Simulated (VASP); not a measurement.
Calculation: PBE GGA + U (Dudarev), VASP's PBE PAW potentials (set 64) (plane waves; VASP 6.6.1).

A VASP calculation is set up with these files.

File KPOINTS:
```
Automatic mesh
0
Gamma
7 7 7
0 0 0
```

**INCAR**
```
SYSTEM  =  SrVO3
PREC  =  Accurate; ENCUT  =  520; LREAL  =  .False.
LASPH  =  .True.
EDIFF  =  1E-6; NELM  =  100; ALGO  =  Normal
LMAXMIX  =  4
ISMEAR  =  1; SIGMA  =  0.1
GGA  =  PE
ISPIN  =  2
LDAUL  =  -1 2 -1
LDAUU  =  0 3.25 0
LDAUJ  =  0 0 0
LDAU  =  .True.; LDAUTYPE  =  2; LDAUPRINT  =  1
IBRION  =  2; NSW  =  60; ISIF  =  3
EDIFFG  =  -0.02
LWAVE  =  .False.; LCHARG  =  .False.; LORBIT  =  10
```

**POSCAR**
```
SrVO3
1
    3.9008900000     0.0000000000     0.0000000000
    0.0000000000     3.9008900000     0.0000000000
    0.0000000000     0.0000000000     3.9008900000
Sr V O
1 1 3
Direct
  0.0000000000   0.0000000000   0.0000000000
  0.5000000000   0.5000000000   0.5000000000
  0.5000000000   0.0000000000   0.5000000000
  0.0000000000   0.5000000000   0.5000000000
  0.5000000000   0.5000000000   0.0000000000
```

POTCAR, in this order: Sr_sv V_sv O (PBE.64 set). Program: vasp_std. The INCAR's line for the spin-polarised start is left out here.

The run wrote:

### OSZICAR
```
       N       E                     dE             d eps       ncg     rms          rms(c)
DAV:   1     0.447470466183E+03    0.44747E+03   -0.23878E+04  2008   0.171E+03
DAV:   2    -0.210924421315E+02   -0.46856E+03   -0.46273E+03  2564   0.469E+02
DAV:   3    -0.464061357220E+02   -0.25314E+02   -0.25138E+02  2123   0.120E+02
DAV:   4    -0.472300244526E+02   -0.82389E+00   -0.82077E+00  3566   0.183E+01
DAV:   5    -0.472356888258E+02   -0.56644E-02   -0.51322E-02  2424   0.132E+00    0.352E+01
DAV:   6    -0.371438628298E+02    0.10092E+02   -0.96484E+01  2702   0.727E+01    0.175E+01
DAV:   7    -0.366212701961E+02    0.52259E+00   -0.24974E+01  2554   0.435E+01    0.147E+01
DAV:   8    -0.361180305955E+02    0.50324E+00   -0.23803E+00  2460   0.140E+01    0.474E+00
DAV:   9    -0.361549966053E+02   -0.36966E-01   -0.32152E-01  2630   0.437E+00    0.201E+00
DAV:  10    -0.361255265217E+02    0.29470E-01   -0.11614E-01  2229   0.364E+00    0.542E-01
DAV:  11    -0.361265068786E+02   -0.98036E-03   -0.80271E-03  2582   0.723E-01    0.256E-01
DAV:  12    -0.361265803034E+02   -0.73425E-04   -0.64991E-03  2234   0.537E-01    0.209E-01
DAV:  13    -0.361264310478E+02    0.14926E-03   -0.17232E-03  2466   0.402E-01    0.746E-02
DAV:  14    -0.361264172474E+02    0.13800E-04   -0.22356E-04  2236   0.121E-01    0.480E-02
DAV:  15    -0.361264043131E+02    0.12934E-04   -0.29235E-05  2719   0.494E-02    0.164E-02
DAV:  16    -0.361264036780E+02    0.63507E-06   -0.39693E-06  1701   0.165E-02
   1 F= -.36126404E+02 E0= -.36124695E+02  d E =-.361264E+02  mag=     1.0000
       N       E                     dE             d eps       ncg     rms          rms(c)
DAV:   1    -0.361295715423E+02   -0.31672E-02   -0.76851E-02  2064   0.277E+00    0.584E-01
DAV:   2    -0.361269852077E+02    0.25863E-02   -0.10077E-02  2074   0.109E+00    0.200E-01
DAV:   3    -0.361266148441E+02    0.37036E-03   -0.33261E-03  2245   0.476E-01    0.143E-01
DAV:   4    -0.361264586451E+02    0.15620E-03   -0.58066E-04  2390   0.259E-01    0.477E-02
DAV:   5    -0.361264544828E+02    0.41624E-05   -0.93516E-05  2891   0.611E-02    0.421E-02
DAV:   6    -0.361264594924E+02   -0.50097E-05   -0.32006E-05  2471   0.329E-02    0.229E-02
DAV:   7    -0.361264622065E+02   -0.27140E-05   -0.90975E-06  3015   0.167E-02    0.740E-03
DAV:   8    -0.361264627858E+02   -0.57935E-06   -0.62248E-07  1057   0.626E-03
   2 F= -.36126463E+02 E0= -.36124766E+02  d E =-.591078E-04  mag=     1.0000
```

File OUTCAR:
```
------------------------ aborting loop because EDIFF is reached ----------------------------------------
  FORCE on cell =-STRESS in cart. coord.  units (eV):
  Direction    XX          YY          ZZ          XY          YZ          ZX
  --------------------------------------------------------------------------------------
  Total        0.0771949      0.0771949      0.0771949      0.0000000      0.0000000     -0.0000000
  in kB        2.0897902      2.0897902      2.0897902      0.0000000      0.0000000     -0.0000000
  external PRESSURE =       2.0897902 kB  Pullay stress =       0.0000000 kB
  volume of cell :       59.18
      direct lattice vectors                 reciprocal lattice vectors
     3.897015096  0.000000000  0.000000000     0.256606653  0.000000000  0.000000000
    -0.000000000  3.897015096  0.000000000    -0.000000000  0.256606653 -0.000000000
    -0.000000000  0.000000000  3.897015096    -0.000000000 -0.000000000  0.256606653
 POSITION                                       TOTAL-FORCE (eV/Angst)
 -----------------------------------------------------------------------------------
      0.00000      0.00000      0.00000         0.000000     -0.000000      0.000000
      1.94851      1.94851      1.94851        -0.000000      0.000000      0.000000
      1.94851      0.00000      1.94851         0.000000      0.000000      0.000000
     -0.00000      1.94851      1.94851        -0.000000      0.000000      0.000000
      1.94851      1.94851      0.00000         0.000000     -0.000000      0.000000
 -----------------------------------------------------------------------------------
    total drift:                                0.000000      0.000000     -0.000000
  FREE ENERGIE OF THE ION-ELECTRON SYSTEM (eV)
  ---------------------------------------------------
  free  energy   TOTEN  =       -36.1264627858 eV

  energy  without entropy=      -36.1213728781  energy(sigma->0) =      -36.12476615

 total charge

# of ion       s       p       d       tot
------------------------------------------
    1        1.998   5.795   0.202   7.994
    2        2.277   6.327   2.802  11.405
    3        1.562   3.477   0.000   5.039
    4        1.562   3.477   0.000   5.039
    5        1.562   3.477   0.000   5.039
--------------------------------------------------
tot          8.961  22.553   3.003  34.517

 magnetization (x)

# of ion       s       p       d       tot
------------------------------------------
    1       -0.000  -0.002   0.001  -0.001
    2        0.009   0.010   1.109   1.128
    3       -0.002  -0.056   0.000  -0.058
    4       -0.002  -0.056   0.000  -0.058
    5       -0.002  -0.056   0.000  -0.058
--------------------------------------------------
tot          0.003  -0.160   1.110   0.952

 reached required accuracy - stopping structural energy minimisation
```
(Selected blocks of OUTCAR.)

CONTCAR:
```
SrVO3
   1.00000000000000
     3.8970150960688077    0.0000000000000000    0.0000000000000000
    -0.0000000000000000    3.8970150960688077    0.0000000000000000
    -0.0000000000000000    0.0000000000000000    3.8970150960688077
  Sr              V               O
     1     1     3
Direct
     0.0000000000000000    0.0000000000000000    0.0000000000000000
     0.5000000000000000    0.5000000000000000    0.5000000000000000
     0.5000000000000000    0.0000000000000000    0.5000000000000000
     0.0000000000000000    0.5000000000000000    0.5000000000000000
     0.5000000000000000    0.5000000000000000    0.0000000000000000
```

**OUTCAR**
```
 val. band max:        5.5410115202   @ k =   0.2857   0.2857   0.0000

 cond. band min:       5.5587184074   @ k =   0.2857   0.1429   0.1429


 Fermi energy:         5.5514585530

 spin component 1

 k-point     1 :       0.0000    0.0000    0.0000
  band No.  band energies     occupation
      1     -61.0746      1.00000
      2     -34.8626      1.00000
      3     -34.8626      1.00000
      4     -34.8626      1.00000
      5     -28.6814      1.00000
      6     -13.5562      1.00000
      7     -12.3550      1.00000
      8     -12.3550      1.00000
      9     -10.6748      1.00000
     10     -10.6748      1.00000
     11     -10.6748      1.00000
     12       0.8394      1.00000
     13       0.8394      1.00000
     14       0.8394      1.00000
     15       2.9091      1.00000
     16       2.9091      1.00000
     17       2.9091      1.00000
     18       3.6363      1.00000
     19       3.6363      1.00000
     20       3.6363      1.00000
     21       4.0966      1.00000
     22       4.0966      1.00000
     23       4.0966      1.00000
     24       6.8824     -0.00000
     25       6.8824     -0.00000

 k-point     2 :       0.1429    0.0000    0.0000
  band No.  band energies     occupation
      1     -61.0745      1.00000
      2     -34.8673      1.00000
      3     -34.8624      1.00000
      4     -34.8624      1.00000
      5     -28.6767      1.00000
      6     -13.5590      1.00000
      7     -12.3990      1.00000
      8     -12.3478      1.00000
      9     -10.6651      1.00000
     10     -10.6651      1.00000
     11     -10.5408      1.00000
     12       0.5711      1.00000
     13       0.8310      1.00000
     14       0.8310      1.00000
     15       2.4831      1.00000
     16       2.4832      1.00000
     17       2.7329      1.00000
     18       3.0403      1.00000
     19       3.4455      1.00000
     20       3.4455      1.00000
     21       4.1123      1.00000
...
```

The run has a spin-polarised start. Other spin orders were not tried in this run.

The structure comes from a computed database's SrVO3 entry (Pm-3m); how it stands against other phases isn't given here. This run relaxes it. Symmetry was kept, so distortions that lower it aren't found. Real SrVO3 is a paramagnetic metal; the ferromagnetic order here is that of this PBE+U run. A gapless solution with U can be a metastable orbital state.
